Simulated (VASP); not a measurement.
# LaAs (zincblende type) (F-43m) in VASP: further runs, part 2 of 2

VASP 6.6.1. The steps go on from the part before.

**4. Single point, PBEsol (25.78 Å³/atom)**

This run uses another cell than the first one, of 25.78 Å³/atom.

Input file INCAR:

```
SYSTEM = LaAs
PREC = Accurate
ENCUT = 500
EDIFF = 1E-6
ISMEAR = -1
SIGMA = 0.05
LREAL = .FALSE.
LASPH = .TRUE.
NELM = 200
ALGO = Normal
ISIF = 2
LWAVE = .FALSE.
LCHARG = .TRUE.
GGA = PS
LELF = .TRUE.
LVHAR = .TRUE.
NBANDS = 15
GGA_COMPAT = .FALSE.
LMAXMIX = 6
```

Input file KPOINTS:

```
Automatic mesh
0
G
  12 12 12
  0 0 0
```

Input file POSCAR:

```
LaAs
1.0
    0.0000000000      2.9539501155      2.9539501155
    2.9539501155      0.0000000000      2.9539501155
    2.9539501155      2.9539501155      0.0000000000
La As
1 1
Direct
    0.0000000000      0.0000000000      0.0000000000
    0.2500000000      0.2500000000      0.2500000000
```

Potentials or basis: VASP PAW PBE potentials, release 64 (La, As).

Started as:

```console
$ cat potpaw_PBE.64/La/POTCAR potpaw_PBE.64/As/POTCAR > POTCAR
$ mpirun -np 1 vasp_std > vasp.out
```

OUTCAR:

```text
SYSTEM = LaAs
   PREC = Accurate
   ENCUT = 500
   EDIFF = 1E-6
   ISMEAR = -1
   LREAL = .FALSE.
   LASPH = .TRUE.
   NELM = 200
   ISIF = 2
   GGA = PS

 ion  position               nearest neighbor table
   1  0.000  0.000  0.000-   2 2.56   2 2.56   2 2.56   2 2.56
   2  0.250  0.250  0.250-   1 2.56   1 2.56   1 2.56   1 2.56

  LATTYP: Found a face centered cubic cell.
 ALAT       =     5.9079002310

  Lattice vectors:

 A1 = (   0.0000000000,   2.9539501155,   2.9539501155)
 A2 = (   2.9539501155,   0.0000000000,   2.9539501155)
 A3 = (   2.9539501155,   2.9539501155,   0.0000000000)

Analysis of symmetry for initial positions (statically):
=====================================================================
 Subroutine PRICEL returns:
 Original cell was already a primitive cell.

 Routine SETGRP: Setting up the symmetry group for a
 face centered cubic supercell.

 Subroutine GETGRP returns: Found 24 space group operations
 (whereof 24 operations were pure point group operations)
 out of a pool of 48 trial point group operations.

The static configuration has the point symmetry T_d .

Analysis of symmetry for dynamics (positions and initial velocities):
=====================================================================
 Subroutine PRICEL returns:
 Original cell was already a primitive cell.

 Routine SETGRP: Setting up the symmetry group for a
 face centered cubic supercell.

 Subroutine GETGRP returns: Found 24 space group operations
 (whereof 24 operations were pure point group operations)
 out of a pool of 48 trial point group operations.

The dynamic configuration has the point symmetry T_d .

 Subroutine INISYM returns: Found 24 space group operations
 (whereof 24 operations are pure point group operations),
 and found     1 'primitive' translations

----------------------------------------------------------------------------------------

                                     Primitive cell

  volume of cell :      51.5513

  direct lattice vectors                    reciprocal lattice vectors
     0.000000000  2.953950116  2.953950116    -0.169264876  0.169264876  0.169264876
     2.953950116  0.000000000  2.953950116     0.169264876 -0.169264876  0.169264876
     2.953950116  2.953950116  0.000000000     0.169264876  0.169264876 -0.169264876

  length of vectors
     4.177516316  4.177516316  4.177516316     0.293175365  0.293175365  0.293175365

  position of ions in fractional coordinates (direct lattice)
     0.000000000  0.000000000  0.000000000
     0.250000000  0.250000000  0.250000000

  ion indices of the primitive-cell ions
   primitive index   ion index
                 1           1
                 2           2

----------------------------------------------------------------------------------------

 KPOINTS: Automatic mesh

Automatic generation of k-mesh.
 Grid dimensions read from file:
 generate k-points for:   12   12   12

 Generating k-lattice:

  Cartesian coordinates                     Fractional coordinates (reciprocal lattice)
    -0.014105406  0.014105406  0.014105406     0.083333333  0.000000000  0.000000000
     0.014105406 -0.014105406  0.014105406     0.000000000  0.083333333  0.000000000
[... 39 lines left out ...]
 [... further k-points ...]
   k-points           NKPTS =     72   k-points in BZ     NKDIM =     72   number of bands    NBANDS=     15
   number of dos      NEDOS =    301   number of ions     NIONS =      2
   total plane-waves  NPLWV =  27000
   dimension x,y,z NGX =    30 NGY =   30 NGZ =   30
   dimension x,y,z NGXF=    60 NGYF=   60 NGZF=   60
   ions per type =               1   1
   NGX,Y,Z   is equivalent  to a cutoff of  11.94, 11.94, 11.94 a.u.
   NGXF,Y,Z  is equivalent  to a cutoff of  23.88, 23.88, 23.88 a.u.
 SYSTEM =  LaAs
   PREC   = accura    normal or accurate (medium, high low for compatibility)
   ISTART =      0    job   : 0-new  1-cont  2-samecut
   ICHARG =      2    charge: 1-file 2-atom 10-const
   ISPIN  =      1    spin polarized calculation?
   LNONCOLLINEAR =      F non collinear calculations
   LSORBIT =      F    spin-orbit coupling
   LASPH  =      T    aspherical Exc in radial PAW
   ENCUT  =  500.0 eV  36.75 Ry    6.06 a.u.   7.62  7.62  7.62*2*pi/ulx,y,z
   NELM   =    200;   NELMIN=  2; NELMDL= -5     # of ELM steps
   EDIFF  = 0.1E-05   stopping-criterion for ELM
   LREAL  =      F    real-space projection
   EDIFFG = 0.1E-04   stopping-criterion for IOM
   NSW    =      0    number of steps for IOM
   IBRION =     -1    ionic relax: 0-MD 1-quasi-New 2-CG
   NFREE  =      0    steps in history (QN), initial steepest desc. (CG)
   ISIF   =      2    stress and relaxation
   ISYM   =      2    0-nonsym 1-usesym 2-fastsym
   POTIM  = 0.5000    time-step for ionic-motion
   TEBEG  =    0.0;   TEEND  =   0.0 temperature during run
   PSTRESS=    0.0 pullay stress
   NELECT =      16.0000    total number of electrons
   NUPDOWN=      -1.0000    fix difference up-down
   EMIN   =  10.00;   EMAX   =-10.00  energy-range for DOS
   EFERMI =   0.00;   METHOD = LEGACY
   ISMEAR =    -1;   SIGMA  =   0.05  broadening in eV -4-tet -1-fermi 0-gaus
   EFERMI_NEDOS =   21; number of points for ismear=-14 and -15
   IALGO  =     38    algorithm
   IMIX   =      4    mixing-type and parameters
     AMIX     =   0.40;   BMIX     =  1.00
     AMIX_MAG =   1.60;   BMIX_MAG =  1.00
  volume/ion in A,a.u.               =      25.78       173.94
  Fermi-wavevector in a.u.,A,eV,Ry     =   1.108413  2.094597 16.715842  1.228580
  Thomas-Fermi vector in A             =   2.244940
   LORBIT       =      0    0 simple, 1 ext, 2 COOP (PROOUT), +10 PAW based schemes
   GGA     = PS    functional components
   LHFCALC =     F    Hartree Fock is set to
   AEXX    =    0.0000 exact exchange contribution
   IVDW    =     0    specifies the selected vdW correction
   LEPSILON=     F    determine dielectric tensor
   LRPA    =     F    only Hartree local field effects (RPA)
 non-spin polarized calculation
  energy-cutoff  :      500.00
  volume of cell :       51.55
 maximum number of plane-waves:      1363
   NGX = 15   NGY = 15   NGZ = 15

 number of electron      15.9999999 magnetization

 Free energy of the ion-electron system (eV)
  ---------------------------------------------------
  ext. energy  EPLUGINS =         0.00000000
  ---------------------------------------------------
  free energy    TOTEN  =       -10.39600982 eV

  energy without entropy =      -10.39598346  energy(sigma->0) =      -10.39599664

 E-fermi :   7.3915     XC(G=0): -10.0176

 val. band max:        7.0939722916   @ k =   0.5000   0.5000   0.0000
 cond. band min:       7.7443797797   @ k =   0.3333   0.3333   0.0000
 fundamental gap:      0.6504074881
 Fermi energy:         7.3914932161

 k-point     1 :       0.0000    0.0000    0.0000
  band No.  band energies     occupation
      1     -24.5069      2.00000
      2      -8.2447      2.00000
      3      -8.2447      2.00000
      4      -8.2447      2.00000
      5      -3.1506      2.00000
      6       4.4765      2.00000
      7       4.4765      2.00000
      8       4.4765      2.00000
      9       8.3295      0.00000
     10       9.9060      0.00000
     11       9.9060      0.00000
     12      10.3463      0.00000
     13      10.3463      0.00000
     14      10.3463      0.00000
[... 401 lines left out ...]
      2      -9.5341      2.00000
      3      -8.6063      2.00000
      4      -8.4360      2.00000
      5      -1.6130      2.00000
      6       4.9449      2.00000
      7       5.4769      2.00000
      8       5.6006      2.00000
      9       8.8722      0.00000
     10       9.6337      0.00000
     11      10.0518      0.00000
     12      10.2859      0.00000
     13      10.7067      0.00000
     14      10.7427      0.00000
     15      10.9464      0.00000

 [... further k-points ...]

------------------------ aborting loop because EDIFF is reached ----------------------------------------

  FORCE on cell =-STRESS in cart. coord.  units (eV):
  Direction    XX          YY          ZZ          XY          YZ          ZX
  --------------------------------------------------------------------------------------
  -------------------------------------------------------------------------------------
  Total       11.3745899     11.3745899     11.3745899      0.0000000      0.0000000      0.0000000
  in kB      353.5142000    353.5142000    353.5142000      0.0000000      0.0000000      0.0000000
  external PRESSURE =     353.5142000 kB  Pullay stress =       0.0000000 kB

 VOLUME and BASIS-vectors are now :
 -----------------------------------------------------------------------------
  energy-cutoff  :      500.00
  volume of cell :       51.55
      direct lattice vectors                 reciprocal lattice vectors
     0.000000000  2.953950116  2.953950116    -0.169264876  0.169264876  0.169264876
     2.953950116  0.000000000  2.953950116     0.169264876 -0.169264876  0.169264876
     2.953950116  2.953950116  0.000000000     0.169264876  0.169264876 -0.169264876

 POSITION                                       TOTAL-FORCE (eV/Angst)
 -----------------------------------------------------------------------------------
      0.00000      0.00000      0.00000         0.000000      0.000000      0.000000
      1.47698      1.47698      1.47698        -0.000000     -0.000000     -0.000000
 -----------------------------------------------------------------------------------
    total drift:                                0.000000      0.000000      0.000000

  FREE ENERGIE OF THE ION-ELECTRON SYSTEM (eV)
  ---------------------------------------------------
  free  energy   TOTEN  =       -10.3960098244 eV

  energy  without entropy=      -10.3959834635  energy(sigma->0) =      -10.39599664
```

OSZICAR:

```text
N       E                     dE             d eps       ncg     rms          rms(c)
DAV:   1     0.129805082194E+03    0.12981E+03   -0.56262E+03  2200   0.134E+03
DAV:   2     0.529463452902E+01   -0.12451E+03   -0.11143E+03  2544   0.203E+02
DAV:   3    -0.104457916511E+02   -0.15740E+02   -0.14983E+02  3186   0.103E+02
DAV:   4    -0.111197190071E+02   -0.67393E+00   -0.66597E+00  3806   0.177E+01
DAV:   5    -0.111506415976E+02   -0.30923E-01   -0.30913E-01  2956   0.345E+00    0.635E+00
DAV:   6    -0.105126166329E+02    0.63802E+00   -0.85799E-01  3049   0.404E+00    0.385E+00
DAV:   7    -0.103992375529E+02    0.11338E+00   -0.50612E-01  3716   0.387E+00    0.140E+00
DAV:   8    -0.103981193135E+02    0.11182E-02   -0.77869E-02  3709   0.191E+00    0.224E-01
DAV:   9    -0.103959872151E+02    0.21321E-02   -0.91009E-03  3591   0.680E-01    0.111E-01
DAV:  10    -0.103959881771E+02   -0.96202E-06   -0.17529E-03  3803   0.426E-01    0.542E-02
DAV:  11    -0.103959963070E+02   -0.81299E-05   -0.69933E-05  3450   0.780E-02    0.293E-02
DAV:  12    -0.103960090029E+02   -0.12696E-04   -0.25241E-05  3574   0.392E-02    0.713E-03
DAV:  13    -0.103960098244E+02   -0.82152E-06   -0.80105E-06  4007   0.221E-02
   1 F= -.10396010E+02 E0= -.10395997E+02  d E =-.263609E-04
```

It took 57 s on 1 thread of Intel Xeon 8481C, shared host; peak memory 0.23 GiB.

What came out:

* Free energy: -10.3960 eV
* Pressure: 35.4 GPa
* Band gap on the k mesh: 0.65 eV (least direct gap 1.00 eV)

Caveat: the cell stands under pressure; semilocal functionals underestimate gaps, and a narrow one can read as zero; the PAW data sets were made with another functional, which shifts forces and pressure a little; spin-orbit coupling is left out, which moves the levels of the heavy elements.

**5. Single point, PBEsol (29.57 Å³/atom)**

This run uses another cell than the first one, of 29.57 Å³/atom.

Input file INCAR:

```
PREC     = Accurate       # precision mode
ENCUT    = 500            # plane-wave cutoff, eV
EDIFF    = 1E-6           # SCF threshold, eV
ISMEAR   = -1             # smearing method
SIGMA    = 0.05           # smearing width, eV
LREAL    = F              # projectors in reciprocal space
LASPH    = T              # aspherical terms in the spheres
NELM     = 200            # most SCF steps
ALGO     = Normal         # electronic algorithm
ISIF     = 2              # what is computed and relaxed
LWAVE    = F              # write WAVECAR
LCHARG   = T              # write CHGCAR
GGA      = PS             # functional
LELF     = T              # ELF
LVHAR    = T            
NBANDS   = 15             # bands
GGA_COMPAT= F            
LMAXMIX  = 6              # l up to which the mixer works
```

Input file KPOINTS:

```
Automatic mesh
0
Gamma
  12 12 12
```

Input file POSCAR:

```
LaAs
1.0
    0.0000000000      3.0921820416      3.0921820416
    3.0921820416      0.0000000000      3.0921820416
    3.0921820416      3.0921820416      0.0000000000
La As
1 1
Direct
    0.0000000000      0.0000000000      0.0000000000
    0.2500000000      0.2500000000      0.2500000000
```

Started as:

```console
$ cat potpaw_PBE.64/La/POTCAR potpaw_PBE.64/As/POTCAR > POTCAR
$ mpirun -np 1 vasp_std > vasp.out
```

Wall time 41 s (1 thread of Intel Xeon 8481C, shared host); peak memory 0.24 GiB.

It converged, with:

```yaml
Free_energy: -11.6207 eV
Pressure: 17.9 GPa
Band_gap_on_the_k_mesh: 0.99 eV (least direct gap 1.16 eV)
```

Levels at points of the mesh, in eV from the valence-band top:
| k point | band 4 | band 5 | band 6 | band 7 | band 8 | band 9 | band 10 | band 11 | band 12 | band 13 |
| --- | --- | --- | --- | --- | --- | --- | --- | --- | --- | --- |
| (0.00, 0.00, 0.00) | -15.32 | -9.79 | -2.01 | -2.01 | -2.01 | 1.44 | 2.95 | 2.95 | 3.21 | 3.21 |
| (0.50, 0.00, 0.00) | -15.41 | -8.80 | -1.46 | -1.46 | -1.42 | 2.48 | 2.89 | 2.89 | 2.89 | 3.45 |
| (0.50, 0.50, 0.00) | -15.56 | -8.42 | -2.92 | 0.00 | 0.00 | 1.17 | 2.86 | 3.16 | 3.26 | 3.26 |

Caveat: the cell stands under pressure; the PAW data sets were made with another functional, which shifts forces and pressure a little; spin-orbit coupling is left out, which moves the levels of the heavy elements. A k mesh can miss the band edges.

**6. Overview**

| cell | smearing | gap on the mesh (eV) | pressure (GPa) |
| --- | --- | --- | --- |
| a = 3.771 Å, angles 60.0°, 2 atoms | fermi-dirac 0.05 eV | none | 109.7 |
| a = 4.552 Å, angles 60.0°, 2 atoms | methfessel-paxton 0.005 eV | 1.20 | 7.4 |
| a = 4.178 Å, angles 60.0°, 2 atoms | fermi-dirac 0.05 eV | 0.65 | 35.4 |
| a = 4.373 Å, angles 60.0°, 2 atoms | fermi-dirac 0.05 eV | 0.99 | 17.9 |

Alike in all rows: task single point; level PBEsol; potentials or basis VASP PAW PBE potentials, release 64 (La, As); no spin polarisation; k mesh 12 × 12 × 12; cutoff (eV) 500.

Caveats: the cell stands under pressure; the PAW data sets were made with another functional, which shifts forces and pressure a little; spin-orbit coupling is left out, which moves the levels of the heavy elements; semilocal functionals underestimate gaps, and a narrow one can read as zero (at least some runs).

Absolute energies hang on the potentials; compare differences alone.

The gap in the log of VASP goes by the Fermi energy; the results here count the filled bands.